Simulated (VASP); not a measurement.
Computed with r2SCAN meta-GGA, VASP's PBE PAW potentials (set 64) (plane waves; VASP 6.6.1).

The input files of a VASP run:

**INCAR**
```
SYSTEM = ZrN
PREC = Accurate
ENCUT = 520
EDIFF = 1E-7
NELM = 100
ALGO = Normal
LREAL = .FALSE.
LASPH = .TRUE.
ISMEAR = 1
SIGMA = 0.1
METAGGA = R2SCAN
LMIXTAU = .TRUE.
LMAXMIX = 4
LWAVE = .FALSE.
LCHARG = .FALSE.
ISIF = 2
```

### POSCAR
```
ZrN
3.2757170
  0.0000000000   0.7071067361   0.7071067361
  0.7071067361   0.0000000000   0.7071067361
  0.7071067361   0.7071067361   0.0000000000
Zr N
1 1
Cart
  0.0000000000   0.0000000000   0.0000000000
  0.7071067361   0.7071067361   0.7071067361
```

**KPOINTS**
```
Automatic mesh
0
Gamma
14 14 14
0 0 0
```

POTCAR, in this order: Zr_sv N (PBE.64 set). Program: vasp_std.

Output of the run:

### OSZICAR
```
       N       E                     dE             d eps       ncg     rms          rms(c)
DAV:   1     0.111312922470E+03    0.11131E+03   -0.95618E+03  2496   0.143E+03
DAV:   2    -0.389242607987E+02   -0.15024E+03   -0.14207E+03  2984   0.379E+02
DAV:   3    -0.463279914307E+02   -0.74037E+01   -0.72468E+01  3628   0.802E+01
DAV:   4    -0.466323481566E+02   -0.30436E+00   -0.30397E+00  3364   0.146E+01
DAV:   5    -0.466387101005E+02   -0.63619E-02   -0.63587E-02  3492   0.178E+00    0.222E+01
DAV:   6    -0.350595763312E+02    0.11579E+02   -0.13014E+01  3216   0.363E+01    0.667E+00
DAV:   7    -0.360594761885E+02   -0.99990E+00   -0.76639E-01  2844   0.901E+00    0.432E+00
DAV:   8    -0.349257543570E+02    0.11337E+01   -0.81748E-01  2868   0.115E+01    0.134E+00
DAV:   9    -0.358275639689E+02   -0.90181E+00   -0.43900E-01  2756   0.798E+00    0.121E+00
DAV:  10    -0.358200594976E+02    0.75045E-02   -0.55697E-02  3068   0.193E+00    0.828E-01
DAV:  11    -0.358194142029E+02    0.64529E-03   -0.80058E-03  3072   0.685E-01    0.421E-01
DAV:  12    -0.358187080496E+02    0.70615E-03   -0.19272E-02  3144   0.142E+00    0.916E-02
DAV:  13    -0.358193891140E+02   -0.68106E-03   -0.14154E-03  3348   0.335E-01    0.163E-01
DAV:  14    -0.358194200697E+02   -0.30956E-04   -0.47456E-05  3404   0.569E-02    0.173E-01
DAV:  15    -0.358181275868E+02    0.12925E-02   -0.46030E-03  3020   0.469E-01    0.592E-02
DAV:  16    -0.358190133124E+02   -0.88573E-03   -0.11650E-03  2888   0.269E-01    0.170E-02
DAV:  17    -0.358190683185E+02   -0.55006E-04   -0.97851E-05  3248   0.835E-02    0.725E-03
DAV:  18    -0.358190636984E+02    0.46201E-05   -0.34925E-06  3056   0.213E-02    0.385E-03
DAV:  19    -0.358190638661E+02   -0.16767E-06   -0.15797E-06  2688   0.144E-02    0.369E-03
DAV:  20    -0.358190616842E+02    0.21819E-05   -0.11138E-06  3048   0.105E-02    0.191E-03
DAV:  21    -0.358190624011E+02   -0.71695E-06   -0.88517E-08  1428   0.412E-03    0.120E-03
DAV:  22    -0.358190624642E+02   -0.63038E-07   -0.11515E-08  1324   0.129E-03
   1 F= -.35819062E+02 E0= -.35818779E+02  d E =-.851372E-03
```

File OUTCAR:
```
------------------------ aborting loop because EDIFF is reached ----------------------------------------
  FORCE on cell =-STRESS in cart. coord.  units (eV):
  Direction    XX          YY          ZZ          XY          YZ          ZX
  --------------------------------------------------------------------------------------
  Total       -1.1182607     -1.1182607     -1.1182607      0.0000000      0.0000000     -0.0000000
  in kB      -72.0857815    -72.0857815    -72.0857815      0.0000000      0.0000000     -0.0000000
  external PRESSURE =     -72.0857815 kB  Pullay stress =       0.0000000 kB
  volume of cell :       24.85
      direct lattice vectors                 reciprocal lattice vectors
     0.000000000  2.316281556  2.316281556    -0.215863222  0.215863222  0.215863222
     2.316281556  0.000000000  2.316281556     0.215863222 -0.215863222  0.215863222
     2.316281556  2.316281556  0.000000000     0.215863222  0.215863222 -0.215863222
 POSITION                                       TOTAL-FORCE (eV/Angst)
 -----------------------------------------------------------------------------------
      0.00000      0.00000      0.00000         0.000000      0.000000      0.000000
      2.31628      2.31628      2.31628        -0.000000     -0.000000     -0.000000
 -----------------------------------------------------------------------------------
    total drift:                                0.000000     -0.000000     -0.000000
  FREE ENERGIE OF THE ION-ELECTRON SYSTEM (eV)
  ---------------------------------------------------
  free  energy   TOTEN  =       -35.8190624642 eV

  energy  without entropy=      -35.8182110925  energy(sigma->0) =      -35.81877867
```
(Selected blocks of OUTCAR.)

The compound is ZrN in the rock salt structure. This cell is one point of a volume scan, at 1.03 of the reference volume. The electron count is odd and the run is not spin-polarised, which forces a metal.
